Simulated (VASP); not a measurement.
Calculation: PBE GGA with D4 dispersion, VASP's PBE PAW potentials (set 64) (plane waves; VASP).

VASP input:

KPOINTS:
```
k-points along high-symmetry lines
15
Line-mode
Reciprocal
  0.000000   0.000000   0.000000 ! GAMMA
  0.000000   0.500000   0.000000 ! X

  0.000000   0.500000   0.000000 ! X
  0.500000   0.500000   0.000000 ! M

  0.500000   0.500000   0.000000 ! M
  0.000000   0.000000   0.000000 ! GAMMA

  0.000000   0.000000   0.000000 ! GAMMA
  0.500000   0.500000   0.500000 ! R

  0.500000   0.500000   0.500000 ! R
  0.000000   0.500000   0.000000 ! X

  0.500000   0.500000   0.500000 ! R
  0.500000   0.500000   0.000000 ! M
```

**POSCAR**
```
Pt3Ti
1
    3.9126517547     0.0000000000     0.0000000000
    0.0000000000     3.9126517547     0.0000000000
    0.0000000000     0.0000000000     3.9126517547
Ti Pt
1 3
Direct
  0.0000000000   0.0000000000   0.0000000000
  0.0000000000   0.5000000000   0.5000000000
  0.5000000000   0.0000000000   0.5000000000
  0.5000000000   0.5000000000   0.0000000000
```

INCAR:
```
SYSTEM = Pt3Ti
PREC = Accurate
ENCUT = 520
EDIFF = 1E-7
NELM = 100
ALGO = Normal
LREAL = .FALSE.
LASPH = .TRUE.
ISMEAR = 0
SIGMA = 0.05
GGA = PE
IVDW = 13
LMAXMIX = 6
LWAVE = .FALSE.
LCHARG = .FALSE.
LORBIT = 11
ICHARG = 11
```

POTCAR, in this order: Ti_sv Pt (PBE.64 set). Program: vasp_std. Read from the step before: CHGCAR.

What VASP printed:

File OSZICAR:
```
       N       E                     dE             d eps       ncg     rms          rms(c)
DAV:   1     0.380396370320E+03    0.38040E+03   -0.21760E+04  4500   0.184E+03
DAV:   2     0.555706388046E+01   -0.37484E+03   -0.36717E+03  4921   0.454E+02
DAV:   3    -0.258843478602E+02   -0.31441E+02   -0.29969E+02  7094   0.108E+02
DAV:   4    -0.271215672732E+02   -0.12372E+01   -0.11801E+01  5241   0.208E+01
DAV:   5    -0.271706560225E+02   -0.49089E-01   -0.48828E-01  6627   0.398E+00
DAV:   6    -0.271715536603E+02   -0.89764E-03   -0.89670E-03  5775   0.486E-01
DAV:   7    -0.271715794637E+02   -0.25803E-04   -0.25794E-04  6717   0.676E-02
DAV:   8    -0.271715798603E+02   -0.39663E-06   -0.39576E-06  5616   0.743E-03
DAV:   9    -0.271715798773E+02   -0.16918E-07   -0.17535E-07  4285   0.101E-03
   1 F= -.29680857E+02 E0= -.29676048E+02  d E =-.961686E-02
```

OUTCAR:
```
 val. band max:       11.6741411725   @ k =   0.0357   0.0357   0.0000

 cond. band min:      11.6828890345   @ k =   0.5000   0.5000   0.4286



 k-point     1 :       0.0000    0.0000    0.0000
  band No.  band energies     occupation
      1     -46.5701      2.00000
      2     -22.7842      2.00000
      3     -22.7842      2.00000
      4     -22.7842      2.00000
      5       1.5467      2.00000
      6       4.3542      2.00000
      7       4.7053      2.00000
      8       4.7053      2.00000
      9       5.0159      2.00000
     10       5.0159      2.00000
     11       5.0159      2.00000
     12       8.0836      2.00000
     13       8.0836      2.00000
     14       8.0836      2.00000
     15       9.9900      2.00000
     16       9.9900      2.00000
     17      11.1238      2.00000
     18      11.6935      0.63042
     19      11.6935      0.63041
     20      11.6935      0.63041
     21      13.0116      0.00000
     22      13.0116      0.00000
     23      13.2475      0.00000
     24      13.2475      0.00000
     25      13.2538      0.00000

 k-point     2 :       0.0000    0.0357    0.0000
  band No.  band energies     occupation
      1     -46.5701      2.00000
      2     -22.7845      2.00000
      3     -22.7842      2.00000
      4     -22.7842      2.00000
      5       1.5635      2.00000
      6       4.3650      2.00000
      7       4.7114      2.00000
      8       4.7193      2.00000
      9       5.0221      2.00000
     10       5.0262      2.00000
     11       5.0262      2.00000
     12       8.0732      2.00000
     13       8.0888      2.00000
     14       8.0888      2.00000
     15       9.9754      2.00000
     16       9.9923      2.00000
     17      11.1086      2.00000
     18      11.6023      1.96417
     19      11.6023      1.96417
     20      11.6935      0.62962
     21      12.9400      0.00000
     22      13.0033      0.00000
     23      13.1674      0.00000
     24      13.1674      0.00000
...
```

The density is held fixed in this step, so its total energy and stress have no physical meaning. Unless said otherwise, spin-orbit coupling is left out, though it shifts the bands of the heavy elements here.

The compound is Pt3Ti in the L1_2 structure. It is a metal: the printed "val. band max" and "cond. band min" are only the sampled levels nearest the Fermi level on either side, not the edges of a gap. That Fermi level and the occupations come from the k-points of the path alone, not from a uniform mesh. It was relaxed first.
